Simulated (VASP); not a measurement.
OSZICAR of a VASP run on CsI (CsCl type):

### OSZICAR
```
       N       E                     dE             d eps       ncg     rms          rms(c)
DAV:   1     0.433894893047E+02    0.43389E+02   -0.60409E+03  1248   0.105E+03
DAV:   2    -0.488774207874E+02   -0.92267E+02   -0.86314E+02  1900   0.168E+02
DAV:   3    -0.562009104482E+02   -0.73235E+01   -0.73033E+01  1588   0.548E+01
DAV:   4    -0.562976960493E+02   -0.96786E-01   -0.96759E-01  1468   0.778E+00
DAV:   5    -0.562989020724E+02   -0.12060E-02   -0.12060E-02  1560   0.915E-01    0.207E+00
DAV:   6    -0.537826422085E+02    0.25163E+01   -0.42699E-01  1332   0.553E+00    0.201E+00
DAV:   7    -0.526024262367E+02    0.11802E+01   -0.44221E-01  1268   0.491E+00    0.721E-01
DAV:   8    -0.530867140745E+02   -0.48429E+00   -0.28069E-01  1248   0.568E+00    0.382E-01
DAV:   9    -0.529855945339E+02    0.10112E+00   -0.20515E-01  1248   0.447E+00    0.273E-01
DAV:  10    -0.530100140362E+02   -0.24420E-01   -0.20019E-01  1264   0.474E+00    0.326E-01
DAV:  11    -0.530768749118E+02   -0.66861E-01   -0.22193E-02  1312   0.179E+00    0.151E-01
DAV:  12    -0.531197364836E+02   -0.42862E-01   -0.51922E-02  1256   0.308E+00    0.128E-01
DAV:  13    -0.531189240457E+02    0.81244E-03   -0.64794E-04  1568   0.263E-01    0.882E-02
DAV:  14    -0.531234841958E+02   -0.45602E-02   -0.83982E-03  1260   0.103E+00    0.350E-02
DAV:  15    -0.531239009414E+02   -0.41675E-03   -0.28970E-04  1528   0.194E-01    0.144E-02
DAV:  16    -0.531245213690E+02   -0.62043E-03   -0.28705E-04  1316   0.221E-01    0.875E-03
DAV:  17    -0.531246146168E+02   -0.93248E-04   -0.51056E-05  1452   0.908E-02    0.451E-03
DAV:  18    -0.531246420350E+02   -0.27418E-04   -0.14380E-05  1348   0.449E-02    0.284E-03
DAV:  19    -0.531246427535E+02   -0.71856E-06   -0.99861E-07  1624   0.107E-02    0.182E-03
DAV:  20    -0.531246425473E+02    0.20628E-06   -0.23851E-07  1308   0.463E-03    0.954E-04
DAV:  21    -0.531246427558E+02   -0.20855E-06   -0.27563E-07  1384   0.535E-03    0.954E-04
DAV:  22    -0.531246428073E+02   -0.51473E-07   -0.32124E-08   844   0.192E-03
   1 F= -.53124643E+02 E0= -.53124643E+02  d E =-.653344E-13
```

Question: Which electronic solver shows in the log?

Answer: It is blocked Davidson (ALGO = Normal, or the opening steps of other solvers). The INCAR had ALGO = Normal.

Question: Can the final energy be trusted as converged?

Answer: The run converged. It stopped with EDIFF = 1E-7, NELM = 100 (r2SCAN meta-GGA, plane waves, VASP's PBE PAW potentials (set 64)).

The compound is CsI in the CsCl type structure. This cell was strained or had an atom moved on purpose.
